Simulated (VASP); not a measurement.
# 1T-MnCl2 under 1T-ZrS2, AA in VASP

Wanted: how 1T-MnCl2 under 1T-ZrS2, AA relaxes, and what it costs to take an electron out.

Calculated with VASP 6.6.1; PBE with D3(BJ), spin-polarised from a ferromagnetic start; plane waves and PAW (Cl, Mn, S, Zr_sv).

### Step 1. The starting structure

The cell holds 6 atoms: 2 Cl, 1 Mn, 2 S and 1 Zr. Its edges and angles: a = 3.700 Å, b = 3.700 Å, c = 26.160 Å, α = 90.0°, β = 90.0°, γ = 120.0°. Vacuum lies along c.

As a file:

```xyz
6
Lattice="3.7000 0.0000 0.0000 -1.8500 3.2043 0.0000 0.0000 0.0000 26.1595" Properties=species:S:1:pos:R:3
Cl    1.8500    1.0681    9.0000
Cl    0.0000    2.1362   10.9587
Mn    0.0000    0.0000    9.9794
S     1.8500    1.0681   14.0087
S     0.0000    2.1362   17.1595
Zr    0.0000    0.0000   15.5841
```

### Step 2. Surface relaxation

The sheet's cell relaxes in its plane with the atoms, while the vacuum is kept.

File INCAR:

```
SYSTEM = ZrMnS2Cl2
PREC = Normal
ENCUT = 400
EDIFF = 1E-05
NELM = 120
ISMEAR = -1
SIGMA = 0.05
LREAL = .FALSE.
ALGO = Fast
GGA = PE
IVDW = 12
NBANDS = 31
ISPIN = 2
MAGMOM = 0.6 0.6 4 0.6 0.6 0.6
LMAXMIX = 4
LORBIT = 11
LWAVE = .FALSE.
LCHARG = .FALSE.
KPAR = 2
IBRION = 2
NSW = 40
ISIF = 3
EDIFFG = -0.02
POTIM = 0.4
IDIPOL = 3
LDIPOL = .TRUE.
DIPOL = 0.5 0.5 0.489
LATTICE_CONSTRAINTS = .TRUE. .TRUE. .FALSE.
```

File POSCAR:

```
ZrMnS2Cl2
1.0
    3.7000000000      0.0000000000      0.0000000000
   -1.8500000000      3.2042939940      0.0000000000
    0.0000000000      0.0000000000     26.1595386706
Cl Mn S Zr
2 1 2 1
Direct
    0.6666666667      0.3333333333      0.3440427644
    0.3333333333      0.6666666667      0.4189192584
    0.0000000000      0.0000000000      0.3814810114
    0.6666666667      0.3333333333      0.5355115286
    0.3333333333      0.6666666667      0.6559572356
    0.0000000000      0.0000000000      0.5957343821
```

File KPOINTS:

```
Automatic mesh
0
Gamma
12 12 1
0 0 0
```

The projector-augmented-wave data sets are Cl, Mn, S and Zr_sv (PBE family, release 64).

Run with:

```console
$ mpirun -np 2 vasp_std
```

Output:

```text
[banner, memory and clock lines left out]
running    2 mpi-ranks, on    1 nodes
[...]
LDA part: xc-table for (Slater+PW92), standard interpolation
 POSCAR, INCAR and KPOINTS ok, starting setup
[...]
entering main loop
       N       E                     dE             d eps       ncg     rms          rms(c)
DAV:   1     0.422658292183E+03    0.42266E+03   -0.15905E+04  2420   0.972E+02
DAV:   2     0.221362421505E+02   -0.40052E+03   -0.38305E+03  2979   0.284E+02
DAV:   3    -0.358520995621E+02   -0.57988E+02   -0.56600E+02  3601   0.110E+02
DAV:   4    -0.393516395047E+02   -0.34995E+01   -0.34595E+01  3689   0.306E+01
[...]
RMM:  40    -0.358549521838E+02   -0.74182E-04   -0.23740E-05  1708   0.219E-02    0.114E-03
RMM:  41    -0.358549730168E+02   -0.20833E-04   -0.18834E-05  1580   0.205E-02    0.111E-03
RMM:  42    -0.358549824234E+02   -0.94066E-05   -0.13531E-05  1420   0.184E-02
   1 F= -.37235528E+02 E0= -.37232139E+02  d E =-.372355E+02  mag=     4.9781
[... from here on, the cycles between the ionic steps are left out ...]
   2 F= -.38109064E+02 E0= -.38108933E+02  d E =-.873537E+00  mag=     4.9991
[...]
WARNING in EDDRMM: call to ZHEGV failed, returncode =   8  4      7
   4 F= -.38609789E+02 E0= -.38609782E+02  d E =-.486544E+00  mag=     4.9999
   7 F= -.38776417E+02 E0= -.38776417E+02  d E =-.370084E-01  mag=     5.0000
  10 F= -.38810395E+02 E0= -.38810394E+02  d E =-.131604E-01  mag=     5.0000
[...]
WARNING in EDDRMM: call to ZHEGV failed, returncode =   6  3     17
  13 F= -.38814112E+02 E0= -.38814111E+02  d E =-.366150E-02  mag=     5.0000
[...]
WARNING in EDDRMM: call to ZHEGV failed, returncode =   8  4     12
  16 F= -.38815136E+02 E0= -.38815134E+02  d E =-.102422E-02  mag=     5.0000
[...]
WARNING in EDDRMM: call to ZHEGV failed, returncode =   6  3     15
  19 F= -.38816692E+02 E0= -.38816690E+02  d E =-.162280E-02  mag=     5.0000
  22 F= -.38816668E+02 E0= -.38816666E+02  d E =-.159902E-02  mag=     5.0000
  25 F= -.38817517E+02 E0= -.38817516E+02  d E =-.863293E-03  mag=     5.0000
  28 F= -.38819195E+02 E0= -.38819193E+02  d E =-.101718E-02  mag=     5.0000
[...]
WARNING in EDDRMM: call to ZHEGV failed, returncode =   6  3     18
[...]
WARNING in EDDRMM: call to ZHEGV failed, returncode =   6  3     13
[...]
WARNING in EDDRMM: call to ZHEGV failed, returncode =   6  3     20
[...]
WARNING in EDDRMM: call to ZHEGV failed, returncode =   6  3     17
[...]
WARNING in EDDRMM: call to ZHEGV failed, returncode =   6  3     21
  31 F= -.38821610E+02 E0= -.38821609E+02  d E =-.343267E-02  mag=     5.0000
  34 F= -.38821358E+02 E0= -.38821357E+02  d E =-.318073E-02  mag=     5.0000
[...]
WARNING in EDDRMM: call to ZHEGV failed, returncode =   6  3     23
[...]
WARNING in EDDRMM: call to ZHEGV failed, returncode =   6  3     24
  37 F= -.38822735E+02 E0= -.38822734E+02  d E =-.137671E-02  mag=     5.0000
  39 F= -.38822747E+02 E0= -.38822746E+02  d E =-.138898E-02  mag=     5.0000
  40 F= -.38822679E+02 E0= -.38822678E+02  d E =-.132052E-02  mag=     5.0000
[...]
```

It took 31 min on 2 MPI ranks of AMD EPYC 7R43, shared host; peak memory 0.73 GiB.

Lines that name or quote the potential files are left out of all logs, and their timing lines are given in words.

Parts of OUTCAR (step 2):

```text
 Edisp (eV)   -1.54959

 dipolmoment           0.000000      0.000000      0.005392 electrons x Angstroem

 spin component 1
 k-point     1 :       0.0000    0.0000    0.0000
  band No.  band energies     occupation
    ...
     21      -2.7558      1.00000
     22      -2.0669      1.00000
     23      -2.0669      1.00000
     24      -1.9876      0.99998
     25      -1.9876      0.99998
     26      -0.3457      0.00000
     27      -0.3457      0.00000
     28       0.5806      0.00000
     29       1.9705      0.00000
     30       3.2323      0.00000
    ...

 k-point     2 :       0.0833    0.0000    0.0000
  band No.  band energies     occupation
    ...
     21      -2.6413      1.00000
     22      -2.5101      1.00000
     23      -2.2587      1.00000
     24      -2.1234      1.00000
     25      -2.0312      0.99999
     26      -0.2758      0.00000
     27      -0.0940      0.00000
     28       0.6903      0.00000
     29       2.1815      0.00000
     30       2.8972      0.00000
    ...

 Edisp (eV)   -1.54902

  Total       0.07581     0.07581     0.22036     0.00000     0.00000     0.00000
  in kB       0.40284     0.40284     1.17088     0.00000     0.00000     0.00000
  external pressure =        0.66 kB  Pullay stress =        0.00 kB

 POSITION                                       TOTAL-FORCE (eV/Angst)
 -----------------------------------------------------------------------------------
      1.82411      1.05315      8.50208         0.000000     -0.000000      0.008945
     -0.00000      2.10631     11.29910         0.000000     -0.000000     -0.024831
      0.00000      0.00000      9.90615        -0.000000      0.000000     -0.003233
      1.82411      1.05315     14.21213        -0.000000     -0.000000     -0.075911
     -0.00000      2.10631     17.11121        -0.000000     -0.000000      0.087555
      0.00000      0.00000     15.65983         0.000000      0.000000      0.007476
 -----------------------------------------------------------------------------------
    total drift:                                0.000000      0.000001      0.011690

  FREE ENERGIE OF THE ION-ELECTRON SYSTEM (eV)
  ---------------------------------------------------
  free  energy   TOTEN  =       -38.8226786825 eV

  energy  without entropy=      -38.8226764849  energy(sigma->0) =      -38.82267758

 vacuum level on the upper side and lower side of the slab         4.214         4.123

 magnetization (x)
# of ion       s       p       d       tot
------------------------------------------
    1        0.009   0.096   0.000   0.104
    2        0.009   0.095   0.000   0.104
    3        0.031   0.024   4.375   4.430
    4        0.000   0.000   0.000   0.000
    5        0.000   0.000   0.000   0.000
    6        0.000   0.000   0.002   0.002
--------------------------------------------------
tot          0.050   0.215   4.377   4.641

[... 24 further parts left out ...]
[key lines of the parts left out:]
E-fermi :  -1.4469
```

CONTCAR:

```
ZrMnS2Cl2
   1.00000000000000
     3.6482291960559703   -0.0000000000000002    0.0000000000000000
    -1.8241145980279851    3.1594591626102684    0.0000000000000000
     0.0000000000000000    0.0000000000000000   26.1595386705999999
  Cl              Mn              S               Zr
     2     1     2     1
Direct
     0.6666666667000030    0.3333333332999970    0.3250089313401431
     0.3333333332999970    0.6666666667000030    0.4319303923250614
     0.0000000000000000    0.0000000000000000    0.3786823045328130
     0.6666666667000030    0.3333333332999970    0.5432866457664967
     0.3333333332999970    0.6666666667000030    0.6541098520280434
     0.0000000000000000    0.0000000000000000    0.5986280545074389
```

Relaxation path (22 of 40):

| step | energy less that of the first step (eV) | largest force (eV/Å) | pressure (GPa) | volume (Å³) |
| --- | --- | --- | --- | --- |
| 1 | 0.0000 | 3.6649 | 2.42 | 310.14 |
| 3 | -0.8877 | 1.3861 | -2.01 | 336.67 |
| 5 | -1.5037 | 0.4969 | 0.48 | 311.12 |
| 7 | -1.5409 | 0.3946 | 0.23 | 309.82 |
| 8 | -1.5574 | 0.3103 | -0.45 | 308.09 |
| 10 | -1.5749 | 0.2115 | 0.19 | 302.14 |
| 12 | -1.5784 | 0.0954 | 0.06 | 301.73 |
| 14 | -1.5793 | 0.0645 | 0.08 | 301.22 |
| 16 | -1.5796 | 0.0622 | 0.18 | 300.68 |
| 18 | -1.5802 | 0.0450 | 0.15 | 301.21 |
| 20 | -1.5812 | 0.0928 | 0.00 | 302.41 |
| 21 | -1.5811 | 0.1115 | -0.06 | 303.01 |
| 23 | -1.5811 | 0.0967 | -0.03 | 302.52 |
| 25 | -1.5820 | 0.1004 | 0.04 | 302.46 |
| 27 | -1.5826 | 0.1223 | 0.10 | 302.40 |
| 29 | -1.5855 | 0.0544 | 0.00 | 302.77 |
| 31 | -1.5861 | 0.0584 | -0.05 | 303.00 |
| 33 | -1.5859 | 0.0617 | -0.08 | 303.11 |
| 34 | -1.5858 | 0.0495 | -0.08 | 303.06 |
| 36 | -1.5870 | 0.0685 | -0.01 | 302.12 |
| 38 | -1.5873 | 0.1101 | 0.09 | 300.94 |
| 40 | -1.5872 | 0.0876 | 0.07 | 301.53 |

| cell as run | before | after | change |
| --- | --- | --- | --- |
| a (Å) | 3.700 | 3.648 | -1.4 % |
| b (Å) | 3.700 | 3.648 | -1.4 % |

The atoms that moved most (Å, along periodic axes as changes of fractional coordinates times the final cell, across vacuum about the mean position):

| atom | dx | dy | dz | length |
| --- | --- | --- | --- | --- |
| Cl1 | 0.000 | 0.000 | -0.498 | 0.498 |
| Cl2 | 0.000 | 0.000 | 0.340 | 0.340 |
| S4 | 0.000 | 0.000 | 0.203 | 0.203 |
| Zr6 | 0.000 | 0.000 | 0.076 | 0.076 |
| Mn3 | 0.000 | 0.000 | -0.073 | 0.073 |
| S5 | 0.000 | 0.000 | -0.048 | 0.048 |

Final coordinates:

```cif
data_structure
_symmetry_space_group_name_H-M 'P 1'
_symmetry_Int_Tables_number 1
_cell_length_a 3.6482
_cell_length_b 3.6482
_cell_length_c 26.1595
_cell_angle_alpha 90.000
_cell_angle_beta 90.000
_cell_angle_gamma 120.000
_cell_volume 301.53
loop_
_atom_site_label
_atom_site_type_symbol
_atom_site_fract_x
_atom_site_fract_y
_atom_site_fract_z
_atom_site_occupancy
Cl1 Cl 0.66667 0.33333 0.32501 1
Cl2 Cl 0.33333 0.66667 0.43193 1
Mn3 Mn 0.00000 0.00000 0.37868 1
S4 S 0.66667 0.33333 0.54329 1
S5 S 0.33333 0.66667 0.65411 1
Zr6 Zr 0.00000 0.00000 0.59863 1
```

The run used up its steps with a largest force of 0.09 eV/Å at its last finished step, so it is continued.

(Continued in part 2 of 5.)

[Lines on the potential files, build, host, timing and source positions are cut from VASP's logs without a mark.]

[Logs are printed without paths, hosts, clocks, repeated set-up lines and the standing remarks that a program may print on its own settings, such as how far it seeks lower states.]

[Hosts, paths, dates, database ids (printed as entryN), source tags and the programs' standing remarks are cut or masked in the printed files.]

[In band tables of VASP the shares of atoms and orbitals are scaled to a sum of 1 inside the atoms' spheres.]

[Runs that stopped without an error message from VASP are left out.]
